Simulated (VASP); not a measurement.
GaP (relaxed from the zinc blende structure, space group F-43m) is relaxed at rising pressure, each step from the one before. Symmetry mostly holds the structure type, and other phases were not tried. The mesh follows the cell, and a change of mesh leaves a small step in the series.

Consider the following.

```cif
data_GaP
_chemical_formula_sum 'Ga1 P1'
_space_group_name_H-M_alt 'P 1'
_space_group_IT_number 1
_cell_length_a 3.84601
_cell_length_b 3.84601
_cell_length_c 3.84601
_cell_angle_alpha 60.000
_cell_angle_beta 60.000
_cell_angle_gamma 60.000
loop_
_space_group_symop_operation_xyz
  'x, y, z'
loop_
_atom_site_label
_atom_site_type_symbol
_atom_site_fract_x
_atom_site_fract_y
_atom_site_fract_z
_atom_site_occupancy
Ga1 Ga 0.00000 0.00000 0.00000 1
P1 P 0.25000 0.25000 0.25000 1
```

These are PBEsol GGA, VASP's PBE PAW potentials (set 64) (plane waves; VASP) values and carry that method's errors. Numerical set-up: 500 eV cut-off, 8×8×8 Γ-centred mesh, Gaussian smearing of 0.050 eV, potentials Ga_d P.

```csv
P (GPa),V (Å³/atom),H − H(0) (eV/atom),space group,k-mesh
0,20.11,0.000,F-43m,8×8×8
5,?,?,F-43m,9×9×9
10,?,?,F-43m,9×9×9
20,17.04,2.292,F-43m,9×9×9
30,16.13,3.326,F-43m,9×9×9
45,15.10,4.785,F-43m,9×9×9
```

### Question
Fill in the missing entries.

### Answer

- 5, V (Å³/atom): 19.07
- 5, H − H(0) (eV/atom): 0.610
- 10, V (Å³/atom): 18.27
- 10, H − H(0) (eV/atom): 1.192

Pressures at which the relaxation failed are left out.

Zinc blende (F-43m) is GaP's known phase at ambient pressure. At the highest pressures here real GaP takes another structure, so those rows describe compressed, metastable zinc blende.
